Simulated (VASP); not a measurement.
Output of a VASP run:

File OUTCAR:
```
 ion  position               nearest neighbor table
   1  0.000  0.000  0.000-   2 3.02   2 3.02   2 3.02   2 3.02   2 3.02   2 3.02   2 3.02   2 3.02
  LATTYP: Found a simple cubic cell.
 ALAT       =     3.4879514276
 Subroutine PRICEL returns:
 Original cell was already a primitive cell.
 Subroutine GETGRP returns: Found 48 space group operations
The static configuration has the point symmetry O_h .
The dynamic configuration has the point symmetry O_h .
 Subroutine INISYM returns: Found 48 space group operations
 Subroutine IBZKPT returns following result:
 Found     56 irreducible k-points:

 Following reciprocal coordinates:
            Coordinates               Weight
  0.000000  0.000000  0.000000      1.000000
  0.090909  0.000000  0.000000      6.000000
  0.181818  0.000000  0.000000      6.000000
  0.272727  0.000000  0.000000      6.000000
  0.363636  0.000000  0.000000      6.000000
  0.454545  0.000000  0.000000      6.000000
  0.090909  0.090909  0.000000     12.000000
  0.181818  0.090909  0.000000     24.000000
  0.272727  0.090909  0.000000     24.000000
  0.363636  0.090909  0.000000     24.000000
  0.454545  0.090909  0.000000     24.000000
  0.181818  0.181818  0.000000     12.000000
  0.272727  0.181818  0.000000     24.000000
  0.363636  0.181818  0.000000     24.000000
  0.454545  0.181818  0.000000     24.000000
  0.272727  0.272727  0.000000     12.000000
  0.363636  0.272727  0.000000     24.000000
  0.454545  0.272727  0.000000     24.000000
  0.363636  0.363636  0.000000     12.000000
  0.454545  0.363636  0.000000     24.000000
  0.454545  0.454545  0.000000     12.000000
  0.090909  0.090909  0.090909      8.000000
  0.181818  0.090909  0.090909     24.000000
  0.272727  0.090909  0.090909     24.000000
  0.363636  0.090909  0.090909     24.000000
  0.454545  0.090909  0.090909     24.000000
  0.181818  0.181818  0.090909     24.000000
  0.272727  0.181818  0.090909     48.000000
  0.363636  0.181818  0.090909     48.000000
  0.454545  0.181818  0.090909     48.000000
  0.272727  0.272727  0.090909     24.000000
  0.363636  0.272727  0.090909     48.000000
  0.454545  0.272727  0.090909     48.000000
  0.363636  0.363636  0.090909     24.000000
  0.454545  0.363636  0.090909     48.000000
  0.454545  0.454545  0.090909     24.000000
  0.181818  0.181818  0.181818      8.000000
  0.272727  0.181818  0.181818     24.000000
  0.363636  0.181818  0.181818     24.000000
  0.454545  0.181818  0.181818     24.000000
   k-points           NKPTS =     56   k-points in BZ     NKDIM =     56   number of bands    NBANDS=     14
   number of dos      NEDOS =    301   number of ions     NIONS =      2
   total plane-waves  NPLWV =  21952
   dimension x,y,z NGX =    28 NGY =   28 NGZ =   28
   dimension x,y,z NGXF=    56 NGYF=   56 NGZF=   56
   ions per type =               1   1
   PREC   = accura    normal or accurate (medium, high low for compatibility)
   ISTART =      0    job   : 0-new  1-cont  2-samecut
   ICHARG =      2    charge: 1-file 2-atom 10-const
   ISPIN  =      1    spin polarized calculation?
   LNONCOLLINEAR =      F non collinear calculations
   LSORBIT =      F    spin-orbit coupling
   INIWAV =      1    electr: 0-lowe 1-rand  2-diag
   ENCUT  =  500.0 eV  36.75 Ry    6.06 a.u.   6.36  6.36  6.36*2*pi/ulx,y,z
   NELM   =    100;   NELMIN=  2; NELMDL= -5     # of ELM steps
   EDIFF  = 0.1E-05   stopping-criterion for ELM
   LREAL  =      F    real-space projection
   NLSPLINE    = F    spline interpolate recip. space projectors
   LMAXMIX     =    4 max onsite mixed and CHGCAR
   VOSKOWN=      0    Vosko Wilk Nusair interpolation
   EDIFFG = -.2E-01   stopping-criterion for IOM
   NSW    =     40    number of steps for IOM
   NBLOCK =      1;   KBLOCK =     40    inner block; outer block
   IBRION =      2    ionic relax: 0-MD 1-quasi-New 2-CG
   NFREE  =      1    steps in history (QN), initial steepest desc. (CG)
...
```

### OSZICAR
```
...
DAV:   2    -0.298852001743E+01   -0.10063E+03   -0.98077E+02  1898   0.266E+02
DAV:   3    -0.597434050523E+01   -0.29858E+01   -0.29817E+01  1832   0.412E+01
DAV:   4    -0.598837842930E+01   -0.14038E-01   -0.14037E-01  1790   0.334E+00
DAV:   5    -0.598848796259E+01   -0.10953E-03   -0.10953E-03  1802   0.292E-01    0.852E+00
DAV:   6    -0.588793247570E+01    0.10056E+00   -0.18080E-01  1658   0.332E+00    0.530E+00
DAV:   7    -0.587902046767E+01    0.89120E-02   -0.85622E-02  1772   0.197E+00    0.112E+00
DAV:   8    -0.587689674707E+01    0.21237E-02   -0.15696E-02  1646   0.103E+00    0.852E-02
DAV:   9    -0.587688964346E+01    0.71036E-05   -0.78340E-04  1706   0.249E-01    0.505E-02
DAV:  10    -0.587689193160E+01   -0.22881E-05   -0.11217E-04  1764   0.879E-02    0.132E-02
DAV:  11    -0.587688776068E+01    0.41709E-05   -0.34863E-05  1690   0.518E-02    0.629E-03
DAV:  12    -0.587688762857E+01    0.13212E-06   -0.17055E-06  1288   0.118E-02
   1 F= 0.20686256E+01 E0= 0.20685563E+01  d E =0.206863E+01
       N       E                     dE             d eps       ncg     rms          rms(c)
DAV:   1    -0.110601047209E+02   -0.51832E+01   -0.11953E+02  1586   0.102E+02    0.169E+01
DAV:   2    -0.507130493224E+01    0.59888E+01   -0.13657E+01  1574   0.456E+01    0.538E+00
DAV:   3    -0.432038040818E+01    0.75092E+00   -0.21846E+00  1640   0.159E+01    0.260E+00
DAV:   4    -0.430722555787E+01    0.13155E-01   -0.77834E-02  1742   0.257E+00    0.141E+00
DAV:   5    -0.430674126976E+01    0.48429E-03   -0.86003E-03  1688   0.848E-01    0.480E-01
DAV:   6    -0.430731036507E+01   -0.56910E-03   -0.14169E-03  1820   0.369E-01    0.130E-01
DAV:   7    -0.430727189762E+01    0.38467E-04   -0.88159E-05  1670   0.796E-02    0.131E-02
DAV:   8    -0.430727220854E+01   -0.31092E-06   -0.19252E-06  1358   0.178E-02
   2 F= 0.22517439E+01 E0= 0.22517931E+01  d E =0.183118E+00
       N       E                     dE             d eps       ncg     rms          rms(c)
DAV:   1    -0.791137677487E+01   -0.36041E+01   -0.48561E+01  1580   0.734E+01    0.909E+00
DAV:   2    -0.581894378050E+01    0.20924E+01   -0.35630E+00  1568   0.182E+01    0.427E+00
DAV:   3    -0.544887347389E+01    0.37007E+00   -0.11736E+00  1574   0.105E+01    0.356E+00
DAV:   4    -0.543944703391E+01    0.94264E-02   -0.28122E-02  1652   0.148E+00    0.898E-01
DAV:   5    -0.543759887474E+01    0.18482E-02   -0.83935E-03  1736   0.102E+00    0.116E-01
DAV:   6    -0.543755478414E+01    0.44091E-04   -0.31502E-04  1646   0.151E-01    0.489E-02
DAV:   7    -0.543755223505E+01    0.25491E-05   -0.10758E-05  1760   0.270E-02    0.160E-02
DAV:   8    -0.543755026880E+01    0.19662E-05   -0.87488E-06  1604   0.337E-02    0.359E-03
DAV:   9    -0.543755010570E+01    0.16310E-06   -0.90198E-07   826   0.115E-02
   3 F= 0.19704689E+01 E0= 0.19706437E+01  d E =-.981567E-01
       N       E                     dE             d eps       ncg     rms          rms(c)
DAV:   1    -0.541370730417E+01    0.23843E-01   -0.41893E-02  1598   0.201E+00    0.267E-01
DAV:   2    -0.541182870497E+01    0.18786E-02   -0.35590E-03  1592   0.616E-01    0.110E-01
DAV:   3    -0.541152906497E+01    0.29964E-03   -0.10619E-03  1604   0.323E-01    0.793E-02
DAV:   4    -0.541152393965E+01    0.51253E-05   -0.30581E-05  1676   0.487E-02    0.175E-02
DAV:   5    -0.541152334554E+01    0.59411E-06   -0.49532E-06  1556   0.255E-02
   4 F= 0.19701941E+01 E0= 0.19703730E+01  d E =-.984315E-01
```

### OUTCAR
```
------------------------ aborting loop because EDIFF is reached ----------------------------------------
  FORCE on cell =-STRESS in cart. coord.  units (eV):
  Direction    XX          YY          ZZ          XY          YZ          ZX
  --------------------------------------------------------------------------------------
  Total        7.3791164      7.3791164      7.3791164      0.0000000     -0.0000000     -0.0000000
  in kB      299.8942889    299.8942889    299.8942889      0.0000000     -0.0000000     -0.0000000
  external PRESSURE =      -0.1057111 kB  Pullay stress =     300.0000000 kB
  volume of cell :       39.42
      direct lattice vectors                 reciprocal lattice vectors
     3.403420278  0.000000000 -0.000000000     0.293822073 -0.000000000  0.000000000
     0.000000000  3.403420278  0.000000000    -0.000000000  0.293822073 -0.000000000
    -0.000000000  0.000000000  3.403420278     0.000000000 -0.000000000  0.293822073
  FREE ENERGIE OF THE ION-ELECTRON SYSTEM (eV)
  ---------------------------------------------------
  free  energy   TOTEN  =        -5.4115233455 eV

  energy  without entropy=       -5.4109866667  energy(sigma->0) =       -5.41134445
  enthalpy is  TOTEN    =         1.9701941216 eV   P V=        7.3817174672

 reached required accuracy - stopping structural energy minimisation
```
(Selected blocks of OUTCAR.)

### POSCAR
```
TlBr
1
    3.4879514276     0.0000000000     0.0000000000
   -0.0000000000     3.4879514276     0.0000000000
    0.0000000000    -0.0000000000     3.4879514276
Tl Br
1 1
Direct
  0.0000000000   0.0000000000   0.0000000000
  0.5000000000   0.5000000000   0.5000000000
```

Q: Write an INCAR and KPOINTS that could have produced this output.

A: One answer among several that fit: the input of the run itself, LDA (Ceperley-Alder, Perdew-Zunger), plane waves, VASP's LDA PAW potentials (set 64).

**INCAR**
```
# general
SYSTEM =TlBr
PREC   =Accurate
ENCUT  =500   # plane-wave cut-off (eV)
LREAL  =.FALSE.
LASPH  =.TRUE.

# electronic loop
EDIFF  =1E-6
NELM   =100
ALGO   =Normal   # blocked Davidson
LMAXMIX=4

# smearing
ISMEAR =1
SIGMA  =0.1   # width (eV)

# ions
IBRION =2   # conjugate gradients
NSW    =40   # most ionic steps
ISIF   =3   # ions, shape and volume
EDIFFG =-0.02   # ionic stop
PSTRESS=300   # kbar

# output
LWAVE  =.FALSE.
LCHARG =.FALSE.
```

### KPOINTS
```
Automatic
0
G
11 11 11
```

POTCAR, in this order: Tl_d Br (LDA.64 set). Program: vasp_std.

Energy and stress use the plane-wave basis of the starting cell.

The compound is TlBr in the CsCl type structure. This run relaxes it under an external pressure of 30 GPa. Symmetry was kept, so distortions that lower it aren't found.
